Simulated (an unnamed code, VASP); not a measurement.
## One calculation of Hf3Te, two programs

```
Hf Te
1.0
     4.87272    0.00000    0.00000
     0.00000    4.87272    0.00000
     0.00000    0.00000    4.87272
Hf Te
3 1
Direct
  0.50000 0.00000 0.00000
  0.00000 0.50000 0.00000
  0.00000 0.00000 0.50000
  0.00000 0.00000 0.00000
```

Alike in both runs: task relaxation of cell and atoms; functional PBE; k mesh 4 × 4 × 4; occupations gaussian, width 0.1 eV; no spin polarisation.

```csv
,VASP,unnamed code
version,VASP 6.6.1,unnamed code
potentials or method,"VASP PAW PBE potentials, release 64 (Hf_pv, Te)","scalar-relativistic, plane waves, PAW"
plane-wave cutoff (eV),600,420
valence electrons in the cell,36,94
```

|  | VASP | unnamed code | unnamed code less VASP |
| --- | --- | --- | --- |
| gap on the k mesh at the Fermi level, each at its own relaxed structure (eV) | none | none | - |
| relaxed volume (Å³/atom) | 37.19 | 37.29 | +0.095 |
| relaxed cell length with the largest relative difference (Å) | 5.299 | 5.303 | +0.0045 |
| energy change over the relaxation (meV/atom) | -543 | -550 | -6.8 |

A gap of «none» marks a metal or a gap that the smearing closes. The two sets of potentials don't hold the same shells in valence.

Caveats: the volume moved by over 15 %. The runs have no spin-orbit coupling, so splittings on Hf, Te are missing.

Cost of the runs:

- unnamed code: 72 s of wall time on 1 thread (processor not recorded), started by `dft run input.yaml --threads 1 --pin off --max-ram 2560MiB --backend cpu --events-out ev --progress --plain --runs-dir out`.

Each run was timed once on a host shared with other jobs, which can slow it. The unnamed code's time covers its whole relaxation, of 7 steps. The unnamed code was a development build.
